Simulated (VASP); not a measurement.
These are PBE GGA, VASP's PBE PAW potentials (set 64) (plane waves; VASP) values and carry that method's errors.

VASP input:

### KPOINTS
```
Automatic mesh
0
Gamma
1 1 1
0 0 0
```

**POSCAR**
```
B31N31Si
1
    7.2488848260     0.0000000000     0.0000000000
    0.0000000000     7.2488848260     0.0000000000
   -0.0000000000    -0.0000000000     7.2488848260
B N Si
31 31 1
Direct
  0.5001930000   0.0037780000   0.0051230000
  0.7501810000   0.2474870000   0.0005420000
  0.7505380000  -0.0068340000   0.2523950000
  0.0000000000   0.0000000000   0.0000000000
  0.2523920000   0.2466470000   0.0027820000
  0.5053600000   0.4942370000   0.0034100000
  0.7500000000   0.7500000000   0.0000000000
  0.2480280000  -0.0062020000   0.2474540000
  0.7460220000   0.4949170000   0.2459710000
  0.5000320000  -0.0006070000   0.5032430000
  0.7505290000   0.2447490000   0.4952010000
  0.7500000000   0.0000000000   0.7500000000
  0.0000000000   0.5000000000   0.0000000000
  0.2500000000   0.7500000000   0.0000000000
  0.0000000000   0.2500000000   0.2500000000
  0.2479820000   0.4991580000   0.2538110000
  0.5000000000   0.7500000000   0.2500000000
  0.0000000000   0.0000000000   0.5000000000
  0.2558880000   0.2472630000   0.4996420000
  0.4984680000   0.5056050000   0.5031930000
  0.7500000000   0.7500000000   0.5000000000
  0.2500000000   0.0000000000   0.7500000000
  0.5000000000   0.2500000000   0.7500000000
  0.7500000000   0.5000000000   0.7500000000
  0.0000000000   0.7500000000   0.2500000000
  0.0000000000   0.5000000000   0.5000000000
  0.2500000000   0.7500000000   0.5000000000
  0.0000000000   0.2500000000   0.7500000000
  0.2500000000   0.5000000000   0.7500000000
  0.5000000000   0.7500000000   0.7500000000
  0.0000000000   0.7500000000   0.7500000000
  0.6181960000   0.1223680000   0.1313290000
  0.8711450000   0.3792390000   0.1228180000
  0.8709890000   0.1309830000   0.3732610000
  0.1196070000   0.1222350000   0.1246530000
  0.3771720000   0.3706020000   0.1225390000
  0.6189470000   0.6282020000   0.1283540000
  0.8750000000   0.8750000000   0.1250000000
  0.3818990000   0.1220660000   0.3744720000
  0.8750000000   0.6250000000   0.3750000000
  0.6266730000   0.1266750000   0.6201610000
  0.8750000000   0.3750000000   0.6250000000
  0.8750000000   0.1250000000   0.8750000000
  0.1250000000   0.6250000000   0.1250000000
  0.3750000000   0.8750000000   0.1250000000
  0.1310170000   0.3818470000   0.3772450000
  0.3767800000   0.6194400000   0.3770970000
  0.6250000000   0.8750000000   0.3750000000
  0.1250000000   0.1250000000   0.6250000000
  0.3783240000   0.3770840000   0.6217860000
  0.6250000000   0.6250000000   0.6250000000
  0.8750000000   0.8750000000   0.6250000000
  0.3750000000   0.1250000000   0.8750000000
  0.6250000000   0.3750000000   0.8750000000
  0.8750000000   0.6250000000   0.8750000000
  0.1250000000   0.8750000000   0.3750000000
  0.1250000000   0.6250000000   0.6250000000
  0.3750000000   0.8750000000   0.6250000000
  0.1250000000   0.3750000000   0.8750000000
  0.3750000000   0.6250000000   0.8750000000
  0.6250000000   0.8750000000   0.8750000000
  0.1250000000   0.8750000000   0.8750000000
  0.6282540000   0.3811370000   0.3705100000
```

INCAR:
```
ALGO = Fast
EDIFF = 1E-5
EDIFFG = -0.03
ENCUT = 400
GGA = PE
IBRION = 2
ISIF = 2
ISMEAR = 0
ISYM = 0
LASPH = T
LCHARG = F
LREAL = Auto
LWAVE = T
NELM = 100
NELMIN = 4
NSW = 70
PREC = Normal
SIGMA = 0.05
SYSTEM = B31N31Si
```

POTCAR, in this order: B N Si (PBE.64 set). Program: vasp_gam.

Output

### OSZICAR
```
...
DAV:   1    -0.537490044049E+03   -0.38671E-04   -0.31582E-03   368   0.156E-01    0.169E-02
RMM:   2    -0.537490046555E+03   -0.25060E-05   -0.57112E-05   260   0.203E-02    0.935E-03
RMM:   3    -0.537490046579E+03   -0.23898E-07   -0.90093E-06   192   0.757E-03    0.484E-03
RMM:   4    -0.537490046741E+03   -0.16187E-06   -0.13045E-06   171   0.271E-03
   7 F= -.53749005E+03 E0= -.53749005E+03  d E =-.155007E+01
       N       E                     dE             d eps       ncg     rms          rms(c)
DAV:   1    -0.537895346496E+03   -0.40530E+00   -0.10838E+02   316   0.296E+01    0.275E+00
RMM:   2    -0.538029583008E+03   -0.13424E+00   -0.21585E+00   316   0.413E+00    0.127E+00
RMM:   3    -0.538029177212E+03    0.40580E-03   -0.27163E-01   318   0.141E+00    0.778E-01
RMM:   4    -0.538026781715E+03    0.23955E-02   -0.54466E-02   317   0.566E-01    0.263E-01
RMM:   5    -0.538027413253E+03   -0.63154E-03   -0.82655E-03   323   0.221E-01    0.115E-01
RMM:   6    -0.538027485243E+03   -0.71989E-04   -0.19415E-03   317   0.974E-02    0.318E-02
RMM:   7    -0.538027514096E+03   -0.28853E-04   -0.42176E-04   331   0.412E-02    0.245E-02
RMM:   8    -0.538027511127E+03    0.29691E-05   -0.10506E-04   305   0.219E-02    0.116E-02
RMM:   9    -0.538027510989E+03    0.13781E-06   -0.12803E-05   197   0.916E-03
   8 F= -.53802751E+03 E0= -.53802751E+03  d E =-.537464E+00
       N       E                     dE             d eps       ncg     rms          rms(c)
DAV:   1    -0.538044691837E+03   -0.17181E-01   -0.27955E+00   360   0.475E+00    0.408E-01
RMM:   2    -0.538048075222E+03   -0.33834E-02   -0.54811E-02   316   0.651E-01    0.205E-01
RMM:   3    -0.538048070761E+03    0.44608E-05   -0.71436E-03   318   0.225E-01    0.119E-01
RMM:   4    -0.538048032421E+03    0.38340E-04   -0.14559E-03   317   0.913E-02    0.394E-02
RMM:   5    -0.538048050126E+03   -0.17705E-04   -0.22147E-04   323   0.355E-02    0.175E-02
RMM:   6    -0.538048052477E+03   -0.23508E-05   -0.51046E-05   232   0.157E-02
   9 F= -.53804805E+03 E0= -.53804805E+03  d E =-.558006E+00
       N       E                     dE             d eps       ncg     rms          rms(c)
DAV:   1    -0.538146779973E+03   -0.98730E-01   -0.37062E+01   316   0.174E+01    0.131E+00
RMM:   2    -0.538187251109E+03   -0.40471E-01   -0.58937E-01   316   0.214E+00    0.639E-01
RMM:   3    -0.538187863810E+03   -0.61270E-03   -0.77680E-02   319   0.741E-01    0.387E-01
RMM:   4    -0.538187167309E+03    0.69650E-03   -0.15663E-02   316   0.297E-01    0.136E-01
RMM:   5    -0.538187372100E+03   -0.20479E-03   -0.28221E-03   326   0.121E-01    0.715E-02
RMM:   6    -0.538187386601E+03   -0.14502E-04   -0.58690E-04   324   0.501E-02    0.247E-02
RMM:   7    -0.538187396533E+03   -0.99313E-05   -0.11542E-04   288   0.224E-02    0.117E-02
RMM:   8    -0.538187396210E+03    0.32322E-06   -0.30324E-05   219   0.118E-02
  10 F= -.53818740E+03 E0= -.53818740E+03  d E =-.139344E+00
       N       E                     dE             d eps       ncg     rms          rms(c)
DAV:   1    -0.538192442399E+03   -0.50459E-02   -0.10899E+00   360   0.299E+00    0.216E-01
RMM:   2    -0.538193628375E+03   -0.11860E-02   -0.17157E-02   316   0.364E-01    0.109E-01
RMM:   3    -0.538193645296E+03   -0.16922E-04   -0.23094E-03   319   0.126E-01    0.624E-02
RMM:   4    -0.538193630426E+03    0.14870E-04   -0.48718E-04   316   0.519E-02    0.197E-02
RMM:   5    -0.538193636931E+03   -0.65044E-05   -0.81385E-05   263   0.205E-02
  11 F= -.53819364E+03 E0= -.53819364E+03  d E =-.145584E+00
       N       E                     dE             d eps       ncg     rms          rms(c)
DAV:   1    -0.538214874700E+03   -0.21244E-01   -0.68168E+00   328   0.754E+00    0.574E-01
RMM:   2    -0.538222262822E+03   -0.73881E-02   -0.12470E-01   316   0.981E-01    0.294E-01
RMM:   3    -0.538222473586E+03   -0.21076E-03   -0.18153E-02   319   0.347E-01    0.179E-01
RMM:   4    -0.538222392666E+03    0.80921E-04   -0.32904E-03   318   0.135E-01    0.633E-02
RMM:   5    -0.538222440828E+03   -0.48162E-04   -0.60549E-04   325   0.563E-02    0.233E-02
RMM:   6    -0.538222447184E+03   -0.63568E-05   -0.14248E-04   294   0.242E-02    0.732E-03
RMM:   7    -0.538222448145E+03   -0.96027E-06   -0.19039E-05   206   0.925E-03
  12 F= -.53822245E+03 E0= -.53822245E+03  d E =-.288112E-01
       N       E                     dE             d eps       ncg     rms          rms(c)
DAV:   1    -0.538223697811E+03   -0.12506E-02   -0.22665E-01   360   0.137E+00    0.103E-01
RMM:   2    -0.538223944199E+03   -0.24639E-03   -0.41236E-03   316   0.179E-01    0.537E-02
RMM:   3    -0.538223949435E+03   -0.52352E-05   -0.59348E-04   319   0.629E-02    0.328E-02
RMM:   4    -0.538223946358E+03    0.30764E-05   -0.11054E-04   307   0.246E-02    0.114E-02
RMM:   5    -0.538223947738E+03   -0.13800E-05   -0.18580E-05   203   0.996E-03
  13 F= -.53822395E+03 E0= -.53822395E+03  d E =-.303108E-01
       N       E                     dE             d eps       ncg     rms          rms(c)
DAV:   1    -0.538229285419E+03   -0.53391E-02   -0.21092E+00   328   0.419E+00    0.322E-01
RMM:   2    -0.538231184224E+03   -0.18988E-02   -0.35949E-02   316   0.534E-01    0.163E-01
RMM:   3    -0.538231138310E+03    0.45914E-04   -0.54115E-03   318   0.192E-01    0.941E-02
RMM:   4    -0.538231141361E+03   -0.30507E-05   -0.11781E-03   318   0.766E-02    0.422E-02
RMM:   5    -0.538231150320E+03   -0.89594E-05   -0.18882E-04   320   0.315E-02    0.211E-02
RMM:   6    -0.538231151665E+03   -0.13447E-05   -0.39604E-05   225   0.141E-02
  14 F= -.53823115E+03 E0= -.53823115E+03  d E =-.720393E-02
       N       E                     dE             d eps       ncg     rms          rms(c)
DAV:   1    -0.538231875828E+03   -0.72551E-03   -0.12563E-01   360   0.102E+00    0.780E-02
RMM:   2    -0.538231985344E+03   -0.10952E-03   -0.21304E-03   316   0.130E-01    0.397E-02
RMM:   3    -0.538231981310E+03    0.40339E-05   -0.32025E-04   318   0.466E-02    0.229E-02
RMM:   4    -0.538231981316E+03   -0.53242E-08   -0.69803E-05   270   0.187E-02
  15 F= -.53823198E+03 E0= -.53823198E+03  d E =-.803358E-02
       N       E                     dE             d eps       ncg     rms          rms(c)
DAV:   1    -0.538233817499E+03   -0.18362E-02   -0.48990E-01   328   0.201E+00    0.137E-01
RMM:   2    -0.538234214471E+03   -0.39697E-03   -0.76559E-03   316   0.243E-01    0.701E-02
RMM:   3    -0.538234212188E+03    0.22831E-05   -0.11712E-03   317   0.890E-02    0.370E-02
RMM:   4    -0.538234219876E+03   -0.76878E-05   -0.23621E-04   323   0.343E-02    0.155E-02
RMM:   5    -0.538234221507E+03   -0.16309E-05   -0.29970E-05   216   0.132E-02
  16 F= -.53823422E+03 E0= -.53823422E+03  d E =-.224019E-02
       N       E                     dE             d eps       ncg     rms          rms(c)
DAV:   1    -0.538234221958E+03   -0.20821E-05   -0.12367E-04   344   0.323E-02    0.263E-03
RMM:   2    -0.538234222021E+03   -0.63375E-07   -0.20561E-06   184   0.405E-03    0.171E-03
RMM:   3    -0.538234221973E+03    0.47841E-07   -0.28365E-08    61   0.128E-03    0.102E-03
RMM:   4    -0.538234221946E+03    0.27167E-07   -0.60787E-08    61   0.159E-03
  17 F= -.53823422E+03 E0= -.53823422E+03  d E =-.224063E-02
       N       E                     dE             d eps       ncg     rms          rms(c)
DAV:   1    -0.538234794298E+03   -0.57232E-03   -0.12790E-01   328   0.102E+00    0.779E-02
RMM:   2    -0.538234932230E+03   -0.13793E-03   -0.21589E-03   316   0.130E-01    0.395E-02
RMM:   3    -0.538234935141E+03   -0.29114E-05   -0.29034E-04   318   0.452E-02    0.235E-02
RMM:   4    -0.538234933498E+03    0.16432E-05   -0.65130E-05   268   0.182E-02
  18 F= -.53823493E+03 E0= -.53823493E+03  d E =-.711552E-03
```

**OUTCAR**
```
------------------------ aborting loop because EDIFF is reached ----------------------------------------
  FORCE on cell =-STRESS in cart. coord.  units (eV):
  Direction    XX          YY          ZZ          XY          YZ          ZX
  --------------------------------------------------------------------------------------
  Total       -0.1325201     -0.4540110     -8.0460141    -11.5510208     -8.7850495     -9.0519352
  in kB       -0.5574150     -1.9096922    -33.8436952    -48.5866942    -36.9522762    -38.0748693
  external PRESSURE =     -12.1036008 kB  Pullay stress =       0.0000000 kB
  volume of cell :      380.90
      direct lattice vectors                 reciprocal lattice vectors
     7.248884826  0.000000000  0.000000000     0.137952254  0.000000000  0.000000000
     0.000000000  7.248884826  0.000000000     0.000000000  0.137952254  0.000000000
     0.000000000  0.000000000  7.248884826     0.000000000  0.000000000  0.137952254
  FREE ENERGIE OF THE ION-ELECTRON SYSTEM (eV)
  ---------------------------------------------------
  free  energy   TOTEN  =      -538.2349334982 eV

  energy  without entropy=     -538.2349334982  energy(sigma->0) =     -538.23493350

 reached required accuracy - stopping structural energy minimisation
```
(Selected blocks of OUTCAR.)

File CONTCAR:
```
B31N31Si
   1.00000000000000
     7.2488848260000003    0.0000000000000000    0.0000000000000000
     0.0000000000000000    7.2488848260000003    0.0000000000000000
     0.0000000000000000    0.0000000000000000    7.2488848260000003
  B               N               Si
    31    31     1
Direct
     0.5034745545285697    0.0041795989265327    0.0036254062209564
     0.7523220699372711    0.2492584893063392    0.9990605906624100
     0.7554268148055813    0.9996960226262183    0.2498341350204767
     0.0036779789273235    0.0019985435576772    0.0011930354116377
     0.2545767030318447    0.2530963718025310    0.0036280527891963
     0.4996599050586388    0.5019704231319377    0.9990466104781154
     0.7535421031529242    0.7521580889254927    0.9978959730781597
     0.2546481341407678    0.0042413193389456    0.2534228930480018
     0.7681482505639350    0.5173754860998953    0.2354806451590043
     0.5004737708336062    0.9976563064596458    0.5076290623580659
     0.7546123238993329    0.2335113103366774    0.4925805396185896
     0.7526931469974878    0.9990157640271594    0.7532438601975545
     0.0025843843175554    0.5031354500746493    0.9978719831234164
     0.2523920585710479    0.7533208975715218    0.0011941033384576
     0.0052331968711448    0.2494529891488770    0.2537968302849650
     0.2500694712004936    0.5051518840598964    0.2498986331369930
     0.4998237574364138    0.7547597228886174    0.2538662112030270
     0.0040190259380778    0.9979788277514341    0.5022353555206139
     0.2480074667339262    0.2501389066534641    0.5077235739244169
     0.4833813752476063    0.5036617908391630    0.4924814977107732
     0.7485826177970728    0.7499557411700313    0.5008083553818822
     0.2517794751578529    0.0014001658047332    0.7541975019495955
     0.5014423629733011    0.2512016704399959    0.7524770083574006
     0.7480780592073771    0.4977929374195169    0.7454135969437640
     0.0040620404136362    0.7536796272899605    0.2491340230125103
     0.0004513235771517    0.4983147846891735    0.5007989715846343
     0.2483275224264505    0.7537200937899627    0.5022822339100682
     0.9994321892232774    0.2500861896644495    0.7502144139733695
     0.2493003646842732    0.5023322624189345    0.7533712868710232
     0.5004630088376681    0.7490330825122886    0.7501332462498642
     0.0006024939536421    0.7502460139629994    0.7506220088554348
     0.6357056836165386    0.1251294741892235    0.1240557736351193
     0.8766686468027421    0.3761337589911621    0.1276992455485396
     0.8862162991005371    0.1182949401242004    0.3761101287715271
     0.1295305706258438    0.1274988271536711    0.1273834458280325
     0.3755280003777517    0.3853967626635580    0.1240451002761543
     0.6265299541012253    0.6259964761809734    0.1278859935119981
     0.8785617997088651    0.8745233877588428    0.1247197389643308
     0.3740153556573124    0.1236080545381368    0.3903468700277692
     0.8749060261775264    0.6244348954330968    0.3753584349594211
     0.6263165971755772    0.1209872043989867    0.6305531071673571
     0.8727295663584888    0.3726682831430203    0.6202916445977960
     0.8783552278730368    0.1259409475648934    0.8760768300980059
     0.1249097550118689    0.6282163007990050    0.1247042002975258
     0.3779154123886632    0.8790985723836180    0.1273904414754672
     0.1270692422220244    0.3762723601536924    0.3768692809139200
     0.3684704806937220    0.6359599334992330    0.3761863182222007
     0.6266273554080922    0.8766461138005897    0.3768635371706242
     0.1247660389112015    0.1246205655360733    0.6298398466140072
     0.3710153798636977    0.3760102715695803    0.6309464543948022
     0.6229394747464082    0.6222632219569417    0.6202676706266811
     0.8758839694355336    0.8737517207970158    0.6265003039771672
     0.3776122441448914    0.1272217481778493    0.8784210288291001
     0.6263680074862427    0.3759949962083850    0.8753574626325678
     0.8749393415590032    0.6245728785227703    0.8738014893384088
     0.1260456833178303    0.8757450238080180    0.3775409902064960
     0.1240970345974822    0.6255651104415622    0.6265470840866916
     0.3750340830017900    0.8744583173115136    0.6298478967159873
     0.1239148105747824    0.3762980428792099    0.8768803293711770
     0.3763145891008292    0.6280376975848665    0.8761209866526116
     0.6266445610970079    0.8735802582893578    0.8768120516020956
     0.1264904866731387    0.8761287380976089    0.8771657060498321
     0.5412063717450778    0.2915003533546157    0.3092409680622274
```

**OUTCAR**
```
 val. band max:        9.9421344395   @ k =   0.0000   0.0000   0.0000

 cond. band min:      10.4848585053   @ k =   0.0000   0.0000   0.0000


 Fermi energy:        10.1853030757

 k-point     1 :       0.0000    0.0000    0.0000
  band No.  band energies     occupation
      1     -12.7240      2.00000
      2     -10.9894      2.00000
      3     -10.8638      2.00000
      4     -10.8349      2.00000
      5     -10.8064      2.00000
      6     -10.6533      2.00000
      7     -10.5013      2.00000
      8      -9.3122      2.00000
      9      -9.2851      2.00000
     10      -9.2577      2.00000
     11      -9.1974      2.00000
     12      -9.1834      2.00000
     13      -9.1458      2.00000
     14      -9.1277      2.00000
     15      -9.1035      2.00000
     16      -9.0638      2.00000
     17      -8.9392      2.00000
     18      -8.8703      2.00000
     19      -8.7738      2.00000
     20      -8.6207      2.00000
     21      -8.5394      2.00000
     22      -8.4614      2.00000
     23      -7.7665      2.00000
     24      -7.2782      2.00000
     25      -7.2024      2.00000
     26      -7.1461      2.00000
     27      -7.0086      2.00000
     28      -6.9772      2.00000
     29      -6.8533      2.00000
     30      -6.8524      2.00000
     31      -6.7689      2.00000
     32      -3.2600      2.00000
     33      -3.1708      2.00000
     34      -3.1657      2.00000
     35      -3.1161      2.00000
     36      -1.6936      2.00000
     37      -1.4597      2.00000
     38      -1.4393      2.00000
     39      -1.3894      2.00000
     40      -0.3669      2.00000
     41      -0.3162      2.00000
     42      -0.2926      2.00000
     43      -0.2459      2.00000
     44      -0.2254      2.00000
     45      -0.2104      2.00000
     46      -0.1875      2.00000
     47      -0.1797      2.00000
     48      -0.1756      2.00000
     49      -0.1210      2.00000
     50      -0.0977      2.00000
     51      -0.0914      2.00000
...
```

At this cut-off the stress carries a Pulay error, which pulls relaxed volumes low. The supercell is sampled at Γ alone, which is coarse: total energies, pressure and levels can be off, energies of defects by several tenths of an eV.

The cell is a supercell with a defect, built from BN (zinc blende): Si_N-vac_B. The run is not spin-polarised, so no state with unpaired spins was tried.
